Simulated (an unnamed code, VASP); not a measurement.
# MnTeSe (1T-MnSeTe monolayer) in two plane-wave programs

Wanted: the spread between two codes on one cell, functional and k mesh. Of the first pair: The structure shown is the start of the unnamed-code relaxation below; VASP solves that cell, so the two are compared at the walk's first step.

Main program and level: unnamed code; plane waves, with VASP 6.6.1 beside it; LDA, DFT+U.

### Step 1. Starting point

The cell holds 3 atoms: 1 Te, 1 Mn and 1 Se. Its edges and angles: a = 3.637 Å, b = 3.637 Å, c = 36.820 Å, α = 90.0°, β = 90.0°, γ = 120.0°. Vacuum lies along c.

Coordinates:

```cif
data_structure
_symmetry_space_group_name_H-M 'P 1'
_symmetry_Int_Tables_number 1
_cell_length_a 3.6373
_cell_length_b 3.6373
_cell_length_c 36.8203
_cell_angle_alpha 90.000
_cell_angle_beta 90.000
_cell_angle_gamma 120.000
_cell_volume 421.86
loop_
_atom_site_label
_atom_site_type_symbol
_atom_site_fract_x
_atom_site_fract_y
_atom_site_fract_z
_atom_site_occupancy
Te1 Te 0.66667 0.33333 0.46034 1
Mn2 Mn 0.00000 0.00000 0.50429 1
Se3 Se 0.33333 0.66667 0.53966 1
```

### Step 2. The unnamed code: relaxation, LDA, DFT+U

The unnamed code runs on its PAW soft_1 files.

The two programs are compared at the cell with which this relaxation starts, whose forces are those of its first step.

Input file input.yaml:

```yaml
crystal:
  lattice:
    - [3.6372765, 0.0, 0.0]
    - [-1.81863825, 3.1499738496, 0.0]
    - [0.0, 0.0, 36.8202573317]
  atoms:
    - { symbol: Te, position: [0.6666666667, 0.3333333333, 0.4603444198] }
    - { symbol: Mn, position: [0.0, 0.0, 0.5042872039], spin: 4.0 }
    - { symbol: Se, position: [0.3333333333, 0.6666666667, 0.5396555802] }
  periodic: [true, true, false]
magnetization:
  spin_polarized: true
kpoints:
  mp_grid: { grid: [12, 12, 1] }
hamiltonian:
  xc: lda
  hubbard: { sites: [{ species: Mn, l: d, u_eff: 2.0 }] }
  pseudopotentials: { kind: paw, paw: { folder: soft_1 }, xc_functional: pbe }
scf:
  occupations: { method: fermi_dirac, width: 0.05 }
  convergence: { dr2_threshold: 1.0e-09 }
relax:
  f_tol: 0.004
  max_steps: 90
  cell: {}
output:
  write_potential: true
  write_density: true
  volumetric_format: npy
```

On the command line:

```bash
$ dft run input.yaml --threads 4 --pin off --max-ram 6144MiB --backend cpu --events-out ev --progress --plain --runs-dir out
```

Numbers of over 12 decimals in the logs are rounded to 6 here.

The program printed:

```text
Warning: relax.cell: scf.convergence.dr2_threshold = 1e-9 eV is looser than the 1.7971276551e-10 eV advised for a relaxation that steers and ends on the stress (1e-10 eV for each atom of the cell: 3, times the square of relax.cell.stress_2d_tol = 0.05 N/m over 12.9 Å (the atoms' height at the walk's start and 5 Å past either face), 3.870e-2 GPa, over a crystal's default 0.05). What an SCF threshold leaves in a stress goes as its square root, and in the free energy as the threshold itself, and one threshold admits the most on a small cell: [figures from the program's tests cut] Set scf.convergence.dr2_threshold to 1.7971276551e-10 eV or tighter. [rest of the remark cut]
Te: projections on atomic orbitals take those of the free atom [Kr] 4d10 5s2 5p4, of charge +0.00 (hamiltonian.pseudopotentials.projection_atoms); the dataset's partial waves leave at most 7.8e-6 of an orbital's norm unspanned inside its sphere
Mn: projections on atomic orbitals take those of the free atom [Ne] 3s2 3p6 3d5 4s2, of charge +0.00 (hamiltonian.pseudopotentials.projection_atoms); the dataset's partial waves leave at most 9.1e-7 of an orbital's norm unspanned inside its sphere
Se: projections on atomic orbitals take those of the free atom [Ar] 3d10 4s2 4p4, of charge +0.00 (hamiltonian.pseudopotentials.projection_atoms); the dataset's partial waves leave at most 2.3e-6 of an orbital's norm unspanned inside its sphere
Engine: dft, aarch64-unknown-linux-gnu
Pseudopotentials: kind: paw
Pseudopotential: Te, paw, valence charge 16, recommended cutoff 420 eV (normal), soft_1/Te.paw
Pseudopotential: Mn, paw, valence charge 15, recommended cutoff 420 eV (normal), soft_1/Mn.paw
Pseudopotential: Se, paw, valence charge 16, recommended cutoff 420 eV (normal), soft_1/Se.paw
Functional definition: SPW92
  exchange = slater_x
  correlation = pw_c
Crystal: 3 atoms, lattice volume = 421.862 Å³
Basis set: ecut = 420 eV, 8127 PW (Γ)
Bands: 31, of which v1, the nominal top of the filled ones, is band 24 counted from 1 (23 counted from 0)
Symmetry: 6 space group operations
Space group: P3m1 (ITA 156), of the structure as read, at distance tolerance 7.5e-5 Å
Magnetic group: BNS 156.49 (UNI 1279), of the structure as read, at distance tolerance 7.5e-5 Å
k-points: 19 of 144 (time reversal used)
Non-local potential: Te, projectors of the file, l = 0: 2, l = 1: 2, l = 2: 2, l = 3: 1
Non-local potential: Mn, projectors of the file, l = 0: 3, l = 1: 2, l = 2: 3, l = 3: 1
Non-local potential: Se, projectors of the file, l = 0: 2, l = 1: 2, l = 2: 3, l = 3: 1
PAW form: soft (Blöchl's): semilocal exchange-correlation on the pseudo side does not see the compensation charge
PAW frozen core: Te, regenerated for the run's functional, and the local potential with it (the file was generated under x = pbe(κ = 0.804, μ = 0.219515), c = pbe(β = 0.066725))
PAW frozen core: Mn, regenerated for the run's functional, and the local potential with it (the file was generated under x = pbe(κ = 0.804, μ = 0.219515), c = pbe(β = 0.066725))
PAW frozen core: Se, regenerated for the run's functional, and the local potential with it (the file was generated under x = pbe(κ = 0.804, μ = 0.219515), c = pbe(β = 0.066725))
PAW one-centre angular grid: Te, 590 points (default); XC on 64 Gauss nodes
PAW one-centre angular grid: Mn, 590 points (default); XC on 64 Gauss nodes
PAW one-centre angular grid: Se, 590 points (default); XC on 64 Gauss nodes
Initial density: superposition of atomic densities (neutral atoms: chi_scale 0, normalization atom)
Starting moments: Σ|m| = 4 μB on 1 of 3 sites
Initial wavefunctions: pseudopotential atomic-orbital guess
Functional: x = slater, c = lda
SCF iter   1: F=—  HF=-16051.173458 eV  |F-HF|=—  |Δ(HF+E_count)|=         —  Δρ=1.10e-2 (↑7.36e-3 ↓1.10e-2)  dr2=3.89e0  dr2_m=9.10e-2  M=3.155 μB ∫|m|=4.073 μB  β_m=0.30  ethr=3.10e-3  ⟨swp⟩=18.8  Hψ=9353  notcnv=0
preconditioner: auto → none  [metal: Δε(μ)=0.113 eV  Ē_g=9.241 eV  σ=0.050 eV  W_gap=0.41  n_scr=22 (ndim 8)  ℏωp=7.9 eV  f_vac=0.806  D(μ)=0.81/eV (n_scr^D=6)  sad-step TF]
SCF iter   2: F=—  HF=-16051.065500 eV  |F-HF|=—  |Δ(HF+E_count)|=   1.08e-1  Δρ=6.40e-3 (↑6.40e-3 ↓5.41e-3)  dr2=9.76e-1  dr2_m=6.35e-2  M=3.138 μB ∫|m|=4.152 μB  β_m=0.30  ethr=3.10e-3  ⟨swp⟩=3.5  Hψ=2222  notcnv=0  defer=34
[...]
SCF iter   7: F=—  HF=-16051.023900 eV  |F-HF|=—  |Δ(HF+E_count)|=   4.32e-3  Δρ=7.71e-4 (↑7.71e-4 ↓5.36e-4)  dr2=6.48e-4  dr2_m=1.50e-3  M=3.136 μB ∫|m|=4.006 μB  β_m=0.30  ethr=6.05e-6  ⟨swp⟩=2.8  Hψ=1771  notcnv=0  defer=78
SCF iter   8: F=—  HF=-16051.026677 eV  |F-HF|=—  |Δ(HF+E_count)|=   2.78e-3  Δρ=6.20e-4 (↑6.20e-4 ↓6.08e-4)  dr2=2.30e-5  dr2_m=1.38e-3  M=3.132 μB ∫|m|=3.992 μB  β_m=0.30  ethr=1.38e-6  ⟨swp⟩=2.8  Hψ=1926  notcnv=0  defer=78
SCF iter   9: F=—  HF=-16051.028464 eV  |F-HF|=—  |Δ(HF+E_count)|=   1.79e-3  Δρ=5.95e-4 (↑5.95e-4 ↓5.80e-4)  dr2=5.40e-6  dr2_m=1.27e-3  M=3.130 μB ∫|m|=3.981 μB  β_m=0.30  ethr=4.89e-8  ⟨swp⟩=3.2  Hψ=2379  notcnv=0  defer=78
[...]
spin-set hold released at iteration 15 (site moments' squared step at or under half its running peak, from the soft ceiling on): the magnetisation degrees of freedom join the quasi-Newton model from the next iteration; the mixer history was flushed
[...]
SCF iter  17: F=—  HF=-16051.031866 eV  |F-HF|=—  |Δ(HF+E_count)|=   2.46e-4  Δρ=2.34e-4 (↑5.50e-5 ↓2.34e-4)  dr2=6.69e-4  dr2_m=3.23e-5  M=3.123 μB ∫|m|=3.926 μB  β_m=0.39  ethr=1.23e-9  ⟨swp⟩=4.8  Hψ=3417  notcnv=0  defer=78
SCF iter  18: F=—  HF=-16051.031836 eV  |F-HF|=—  |Δ(HF+E_count)|=   3.04e-5  Δρ=3.28e-5 (↑3.28e-5 ↓2.84e-5)  dr2=7.24e-5  dr2_m=2.33e-6  M=3.122 μB ∫|m|=3.920 μB  β_m=0.39  ethr=1.23e-9  ⟨swp⟩=5.4  Hψ=3484  notcnv=0  defer=78
SCF iter  19: F=—  HF=-16051.031840 eV  |F-HF|=—  |Δ(HF+E_count)|=   4.08e-6  Δρ=5.29e-5 (↑5.29e-5 ↓1.73e-5)  dr2=9.08e-5  dr2_m=1.60e-6  M=3.122 μB ∫|m|=3.921 μB  β_m=0.30  ethr=1.23e-9  ⟨swp⟩=4.2  Hψ=2732  notcnv=0  defer=78
SCF iter  20: F=—  HF=-16051.031834 eV  |F-HF|=—  |Δ(HF+E_count)|=   5.89e-6  Δρ=2.84e-5 (↑2.84e-5 ↓7.79e-6)  dr2=1.42e-5  dr2_m=7.86e-7  M=3.122 μB ∫|m|=3.920 μB  β_m=0.65  ethr=1.23e-9  ⟨swp⟩=3.3  Hψ=2419  notcnv=0  defer=78
SCF iter  21: F=—  HF=-16051.031834 eV  |F-HF|=—  |Δ(HF+E_count)|=   1.42e-7  Δρ=7.73e-6 (↑7.73e-6 ↓3.13e-6)  dr2=1.45e-6  dr2_m=6.38e-8  M=3.122 μB ∫|m|=3.920 μB  β_m=0.53  ethr=1.23e-9  ⟨swp⟩=3.3  Hψ=2237  notcnv=0  defer=78
SCF iter  22: F=—  HF=-16051.031834 eV  |F-HF|=—  |Δ(HF+E_count)|=   7.98e-8  Δρ=2.02e-6 (↑2.02e-6 ↓1.09e-6)  dr2=2.80e-8  dr2_m=7.10e-9  M=3.122 μB ∫|m|=3.920 μB  β_m=0.57  ethr=1.23e-9  ⟨swp⟩=2.8  Hψ=1641  notcnv=0  defer=78
SCF iter  23: F=—  HF=-16051.031834 eV  |F-HF|=—  |Δ(HF+E_count)|=   4.10e-9  Δρ=4.27e-7 (↑3.40e-7 ↓4.27e-7)  dr2=1.37e-9  dr2_m=4.10e-10  M=3.122 μB ∫|m|=3.920 μB  β_m=0.68  ethr=5.96e-11  ⟨swp⟩=3.2  Hψ=1962  notcnv=0  defer=78
iter 24 did not close the SCF: its close was put off for the exchange–correlation potential of the local minority spin (scf_convergence_deferred on its scf_iter line)
SCF iter  24: F=-16051.031834 eV  HF=-16051.031834 eV  |F-HF|=6.69e-10  |Δ(HF+E_count)|=  6.88e-10  Δρ=1.50e-7 (↑1.49e-7 ↓1.50e-7)  dr2=7.33e-10  dr2_m=3.19e-11  M=3.122 μB ∫|m|=3.920 μB  β_m=0.59  ethr=2.13e-12  ⟨swp⟩=4.0  Hψ=3012  notcnv=0
SCF iter  25: F=-16051.031834 eV  HF=-16051.031834 eV  |F-HF|=1.27e-11  |Δ(HF+E_count)|=   3.82e-8  Δρ=5.28e-8 (↑3.08e-8 ↓5.28e-8)  dr2=3.30e-11  dr2_m=1.78e-12  M=3.122 μB ∫|m|=3.920 μB  ethr=1.56e-12  ⟨swp⟩=1.7  Hψ=3194  notcnv=0
SCF 1 converged in 25 iterations: F = -16051.031834 eV  dr2 = 3.30e-11
a single-point calculation of the run's input, under the relaxation's own `scf.mixing.negative_modes` where the relaxation goes by `scf.lower_state_search: light` itself or types `scf.max_iter`, was made at the relaxed geometry, from the atoms, in 25 SCF iterations in all. It converged -0.0 meV from the relaxation's final energy, with moments (-0.15, 3.26, -0.10 Bohr magnetons, atom by atom), which does not count as lower, and the relaxation's result stands. No further magnetic order was relaxed to its end, and one can end lower (see `relax.adjacent_minimum`).
SCF converged after 8 iterations
Magnetization: 3.1219 μB (25.0610 up, 21.9390 down)
Absolute magnetization: 3.9189 μB (∫|ρ↑−ρ↓|, with the PAW one-centre terms)
Spin contamination: 0.3193 ħ² per cell (⟨S²⟩ above its minimum at these occupations)
Per-site moments (μB) at R_I (Å): [(-0.149083, 1.096420), (3.262274, 1.008136), (-0.104020, 1.008136)]
Free energy (F): -16051.031834 eV
Harris-Foulkes:  -16051.031834 eV  (|F-HF|=1.64e-11)
Internal energy: -16051.021585 eV  (E = F + TS)
E sigma→0 (E₀):  -16051.026709 eV
Entropy (-TS):   -0.010249 eV (-3.416 meV/atom)
Fermi energy:    -5.094433 eV
--- Per-component energies (eV) ---
  E_band       = -1629.526012
  E_kinetic    = 602.215693
  E_local      = -146997.436094  (includes V_loc(G=0)·N_el)
  E_nonlocal   = 186.014806
  E_hartree    = 72929.440926
  E_xc         = -314.598540
  E_vxc        = -331.716506  (∫ρ·V_xc dr)
  E_hubbard    = 1.111754  (on-site DFT+U / exact-exchange correction)
  E_vhub       = -3.377605  (the Hubbard potential's part of the band-sum identity)
  E_paw        = -7835.586400  (= ΣΔE_a)
  E_vpaw       = -944.107218  (= ΣTr[D̂ρ^β])
  E_aug_tail   = -0.000218  (compensation charges beyond the density's cutoff)
  E_ewald      = 65374.536532
  E_core_change = 3.279956  (= ΣΔE_core)
  E_smearing   = -0.010249  (= −TS)
  E_closure    = 0.000000  (closes the sum)
  Σ components = -16051.031834   (vs F -16051.031834, Δ=0.00e0)
--- Forces (eV/Å), atoms counted from 1 ---
  atom   1  Te     0.00000000     0.00000000    -0.00083744
  atom   2  Mn     0.00000000     0.00000000     0.00030615
  atom   3  Se     0.00000000     0.00000000     0.00120066
  max |Σ_I F_I| component: 6.69e-4 eV/Å
--- 2D stress c σ (N/m, compression-positive) ---
       -0.009293       0.000000       0.000000
       -0.000000      -0.009293      -0.000000
        0.000000      -0.000000      -0.000000
  P = ½ c Tr σ = -0.0093 N/m
--- Band table (eV; the first three rows and the last of 38) ---
  k-point 0 ↑: bands = [... 20 lower, -8.7222, -8.1382, -6.4336, -4.4276, -4.4276, -2.8682, -2.8682, -1.2044, ... 3 higher]
  k-point 1 ↑: bands = [... 20 lower, -8.7543, -8.1128, -6.3490, -4.9038, -4.5497, -3.5023, -2.9908, -1.0369, ... 3 higher]
  k-point 2 ↑: bands = [... 20 lower, -8.8316, -8.1167, -6.2886, -5.7478, -4.9019, -4.6165, -3.2375, -0.6703, ... 3 higher]
  k-point 18 ↓: bands = [... 20 lower, -7.3277, -7.2945, -3.7985, -3.6845, -3.6157, -3.1658, -2.6342, -0.0739, ... 3 higher]
  the weakly bound empty levels are not read free of the cell's end (hubbard_term)
--- Relaxed structure (6 steps of the walk, 6 accepted, 1 SCFs on fresh bases) ---
  F+E_penalty+E_count = -16051.03183353 eV   max|allowed force component| = 1.061e-3 eV/Å   (the final SCF, on the basis selected at the relaxed cell)
  cell:  # Å, volume = 401.2860 Å³
    - [3.547466135257, 0, 0]
    - [-1.773733, 3.072196, 0]
    - [0, 0, 36.8202573317]
  atoms:
    - { symbol: Te, position: [0.666667, 0.333333, 0.458683] }
    - { symbol: Mn, position: [0, 1.7601654505592932e-19, 0.504694] }
    - { symbol: Se, position: [0.333333, 0.666667, 0.540910] }
```

Wall time 2.6 min (4 threads of Arm Neoverse V1, shared host); peak memory 1.1 GiB.

(Continued in part 2 of 2.)

[Lines on the potential files, build, host, timing and source positions are cut from VASP's logs without a mark.]

[Logs are printed without paths, hosts, clocks, repeated set-up lines and the standing remarks that a program may print on its own settings, such as how far it seeks lower states.]

[Hosts, paths, dates, database ids (printed as entryN), source tags and the programs' standing remarks are cut or masked in the printed files.]

[VASP runs that did not converge can be left out without a line of their own.]
